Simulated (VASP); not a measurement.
# BIr (Pm-3m) in VASP: further runs, part 3 of 3

VASP 6.6.1. Earlier steps stand in the parts before.

### Step 5. Single point, PBE, collinear spin, ferromagnetic start

This run uses another cell than the first one, of 10.23 Å³/atom, 0.982 times its volume.

Input file INCAR:

```
SYSTEM = BIr
ALGO = Normal
EDIFF = 1E-6
ENCUT = 500
GGA = PE
GGA_COMPAT = .False.
ISIF = 2
ISMEAR = 0
ISPIN = 2
LASPH = .True.
LCHARG = .True.
LELF = .True.
LMAXMIX = 4
LORBIT = 11
LREAL = .False.
LVHAR = .True.
LWAVE = .False.
MAGMOM = 0 1
NBANDS = 17
NELM = 200
PREC = Accurate
SIGMA = 0.1
```

Input file KPOINTS:

```
k-points
0
Gamma
  6 6 6
  0 0 0
```

Input file POSCAR:

```
BIr
1.0
    2.7349642079      0.0000000000      0.0000000000
    0.0000000000      2.7349642079      0.0000000000
    0.0000000000      0.0000000000      2.7349642079
B Ir
1 1
Direct
    0.5000000000      0.5000000000      0.5000000000
    0.0000000000      0.0000000000      0.0000000000
```

Potentials or basis: VASP PAW PBE potentials, release 64 (B, Ir).

Started as:

```console
cat potpaw_PBE.64/B/POTCAR potpaw_PBE.64/Ir/POTCAR > POTCAR
mpirun -np 1 vasp_std > vasp.out
```

OUTCAR:

```text
SYSTEM = BIr
   EDIFF = 1E-6
   ENCUT = 500
   GGA = PE
   ISIF = 2
   ISMEAR = 0
   ISPIN = 2
   LASPH = .True.
   LORBIT = 11
   LREAL = .False.
   NELM = 200
   PREC = Accurate

 ion  position               nearest neighbor table
   1  0.500  0.500  0.500-   2 2.37   2 2.37   2 2.37   2 2.37   2 2.37   2 2.37   2 2.37   2 2.37

   2  0.000  0.000  0.000-   1 2.37   1 2.37   1 2.37   1 2.37   1 2.37   1 2.37   1 2.37   1 2.37

  LATTYP: Found a simple cubic cell.
 ALAT       =     2.7349642079

  Lattice vectors:

 A1 = (   2.7349642079,   0.0000000000,   0.0000000000)
 A2 = (   0.0000000000,   2.7349642079,   0.0000000000)
 A3 = (   0.0000000000,   0.0000000000,   2.7349642079)

Analysis of symmetry for initial positions (statically):
=====================================================================
 Subroutine PRICEL returns:
 Original cell was already a primitive cell.

 Routine SETGRP: Setting up the symmetry group for a
 simple cubic supercell.

[... 597 lines left out ...]
      6       9.3867      1.00000
[... 377 lines left out ...]
      4       7.6127      1.00000
      5      11.4269      0.00000
      6      11.4269      0.00000
[... 9 lines left out ...]
     16      38.9957      0.00000
     17      42.7821      0.00000

------------------------ aborting loop because EDIFF is reached ----------------------------------------

  FORCE on cell =-STRESS in cart. coord.  units (eV):
  Direction    XX          YY          ZZ          XY          YZ          ZX
  --------------------------------------------------------------------------------------
  -------------------------------------------------------------------------------------
  Total        0.0968175      0.0968175      0.0968175      0.0000000      0.0000000      0.0000000
  in kB        7.5824462      7.5824462      7.5824462      0.0000000      0.0000000      0.0000000
  external PRESSURE =       7.5824462 kB  Pullay stress =       0.0000000 kB

 VOLUME and BASIS-vectors are now :
 -----------------------------------------------------------------------------
  energy-cutoff  :      500.00
  volume of cell :       20.46
      direct lattice vectors                 reciprocal lattice vectors
     2.734964208  0.000000000  0.000000000     0.365635498  0.000000000  0.000000000
     0.000000000  2.734964208  0.000000000     0.000000000  0.365635498  0.000000000
     0.000000000  0.000000000  2.734964208     0.000000000  0.000000000  0.365635498

 POSITION                                       TOTAL-FORCE (eV/Angst)
 -----------------------------------------------------------------------------------
      1.36748      1.36748      1.36748         0.000000      0.000000      0.000000
      0.00000      0.00000      0.00000         0.000000      0.000000      0.000000
 -----------------------------------------------------------------------------------
    total drift:                               -0.000000      0.000000      0.000000

  FREE ENERGIE OF THE ION-ELECTRON SYSTEM (eV)
  ---------------------------------------------------
  free  energy   TOTEN  =       -15.2940336489 eV

  energy  without entropy=      -15.2915739085  energy(sigma->0) =      -15.29280378

 total charge

# of ion       s       p       d       tot
------------------------------------------
    1        0.658   0.973   0.000   1.631
    2        0.648   0.812   7.160   8.621
--------------------------------------------------
tot          1.306   1.785   7.160  10.252

 magnetization (x)

# of ion       s       p       d       tot
------------------------------------------
    1        0.000   0.000   0.000   0.000
    2       -0.000   0.000   0.000   0.000
--------------------------------------------------
tot          0.000   0.000   0.000   0.000
```

OSZICAR:

```text
N       E                     dE             d eps       ncg     rms          rms(c)
DAV:   1     0.587210538348E+02    0.58721E+02   -0.51039E+03  1376   0.622E+02
DAV:   2    -0.145399038916E+02   -0.73261E+02   -0.64543E+02  1479   0.172E+02
DAV:   3    -0.165383199464E+02   -0.19984E+01   -0.19829E+01  1755   0.313E+01
DAV:   4    -0.165526437849E+02   -0.14324E-01   -0.14320E-01  1686   0.241E+00
DAV:   5    -0.165528822914E+02   -0.23851E-03   -0.23849E-03  1803   0.331E-01    0.210E+01
DAV:   6    -0.154676451615E+02    0.10852E+01   -0.87480E+00  1731   0.198E+01    0.616E+00
DAV:   7    -0.153225317692E+02    0.14511E+00   -0.55574E-01  1703   0.589E+00    0.443E+00
DAV:   8    -0.152958448632E+02    0.26687E-01   -0.13825E-02  1509   0.879E-01    0.102E+00
DAV:   9    -0.152942115492E+02    0.16333E-02   -0.16443E-03  2009   0.279E-01    0.249E-01
DAV:  10    -0.152940382098E+02    0.17334E-03   -0.33457E-04  2018   0.109E-01    0.633E-02
DAV:  11    -0.152940321589E+02    0.60509E-05   -0.36759E-05  1599   0.350E-02    0.206E-02
DAV:  12    -0.152940335161E+02   -0.13572E-05   -0.11090E-06  1568   0.712E-03    0.575E-03
DAV:  13    -0.152940336489E+02   -0.13276E-06   -0.38095E-07   806   0.362E-03
   1 F= -.15294034E+02 E0= -.15292804E+02  d E =-.245974E-02  mag=     0.0000
```

stdout:

```text
POSCAR found type information on POSCAR B Ir
 POSCAR found :  2 types and       2 ions
 scaLAPACK will be used
 LDA part: xc-table for (Slater+PW92), standard interpolation
 POSCAR, INCAR and KPOINTS ok, starting setup
 FFT: planning ... GRIDC
 FFT: planning ... GRID_SOFT
 FFT: planning ... GRID
 WAVECAR not read
 entering main loop
```

It took 10 s on 1 thread of Intel Xeon 6975P-C, shared host; peak memory 0.14 GiB.

Results:

| Property | Result |
| --- | --- |
| Free energy | -15.2940 eV |
| Pressure | 0.8 GPa |
| Band gap on the k mesh | zero (filled and empty bands overlap) |
| Net moment | 0.00 μB per cell |
| Valence electrons inside the program's atomic spheres | B 1.63; Ir 8.62 |

Levels at points of the mesh, in eV from the Fermi level:
Spin up:
```csv
k point,band 4,band 5,band 6,band 7,band 8,band 9
"(0.00, 0.00, 0.00)",-1.63,-1.63,-1.63,1.16,1.16,1.16
"(0.50, 0.00, 0.00)",-5.05,-5.05,-1.33,0.64,6.73,6.73
"(0.50, 0.50, 0.00)",-4.93,-3.55,-3.55,0.26,3.31,3.50
"(0.50, 0.50, 0.50)",-3.41,0.41,0.41,4.81,4.81,4.81
```
Spin down:
| k point | band 3 | band 4 | band 5 | band 6 | band 7 | band 8 | band 9 | band 10 |
| --- | --- | --- | --- | --- | --- | --- | --- | --- |
| (0.00, 0.00, 0.00) | -7.31 | -1.63 | -1.63 | -1.63 | 1.16 | 1.16 | 1.16 | 9.74 |
| (0.50, 0.00, 0.00) | -6.52 | -5.05 | -5.05 | -1.33 | 0.64 | 6.73 | 6.73 | 9.38 |
| (0.50, 0.50, 0.00) | -4.93 | -4.93 | -3.55 | -3.55 | 0.26 | 3.31 | 3.50 | 5.21 |
| (0.50, 0.50, 0.50) | -9.12 | -3.41 | 0.41 | 0.41 | 4.81 | 4.81 | 4.81 | 6.35 |

Caveat: the k points lie up to 0.38 Å⁻¹ apart; spin-orbit coupling is left out, which moves the levels of the heavy elements.

### Step 6. Single point, PBE

This run uses another cell than the first one, of 10.24 Å³/atom, 0.983 times its volume.

Input file INCAR:

```
ALGO = Normal
EDIFF = 1E-6
ENCUT = 500
GGA = PE
GGA_COMPAT = False
ISIF = 2
ISMEAR = 0
LASPH = True
LCHARG = False
LREAL = False
LWAVE = False
NBANDS = 13
NELM = 120
PREC = Accurate
SIGMA = 0.1
```

Input file KPOINTS:

```
k-points
0
Gamma
  20 20 20
```

Input file POSCAR:

```
BIr
1.0
    2.7359317458      0.0000000000      0.0000000000
    0.0000000000      2.7359317458      0.0000000000
    0.0000000000      0.0000000000      2.7359317458
B Ir
1 1
Direct
    0.5000000000      0.5000000000      0.5000000000
    0.0000000000      0.0000000000      0.0000000000
```

Potentials or basis: VASP PAW PBE potentials, release 64 (B, Ir).

Started as:

```console
cat potpaw_PBE.64/B/POTCAR potpaw_PBE.64/Ir/POTCAR > POTCAR
mpirun -np 1 vasp_std > vasp.out
```

Wall time 31 s (1 thread of Intel Xeon 6975P-C, shared host); peak memory 0.19 GiB.

The run converged. Its results:

```yaml
Free_energy: -15.2452 eV
Pressure: 0.9 GPa
Band_gap_on_the_k_mesh: zero (band 6 reaches 11.43 eV, above the bottom of band 7 at 10.42 eV)
```

Levels at points of the mesh, in eV from the Fermi level:
| k point | band 4 | band 5 | band 6 | band 7 | band 8 | band 9 |
| --- | --- | --- | --- | --- | --- | --- |
| (0.00, 0.00, 0.00) | -1.39 | -1.39 | -1.39 | 1.38 | 1.38 | 1.38 |
| (0.50, 0.00, 0.00) | -4.80 | -4.80 | -1.08 | 0.88 | 6.95 | 6.95 |
| (0.50, 0.50, 0.00) | -4.70 | -3.31 | -3.31 | 0.50 | 3.53 | 3.72 |
| (0.50, 0.50, 0.50) | -3.19 | 0.66 | 0.66 | 5.04 | 5.04 | 5.04 |

Caveat: spin-orbit coupling is left out, which moves the levels of the heavy elements.

### Step 7. Overview

```tsv
task	spin	cell	k mesh	gap on the mesh (eV)	pressure (GPa)
single point	off	a = 2.751 Å, 2 atoms	6 × 6 × 6	none	-5.1
single point	off	a = 2.735 Å, 2 atoms	6 × 6 × 6	none	0.7
relaxation of cell and atoms	off	relaxed from a = 2.751 Å, 2 atoms	6 × 6 × 6	none	0.0
single point	collinear, ferromagnetic start	a = 2.735 Å, 2 atoms	6 × 6 × 6	none	0.8
single point	off	a = 2.736 Å, 2 atoms	20 × 20 × 20	none	0.9
```

Alike in all rows: level PBE; potentials or basis VASP PAW PBE potentials, release 64 (B, Ir); cutoff (eV) 500; smearing gaussian 0.1 eV.

Caveats: some runs use coarse meshes; spin-orbit coupling is left out, which moves the levels of the heavy elements.

Total energies depend on the potentials used, so only differences within one code and one set of settings carry meaning.
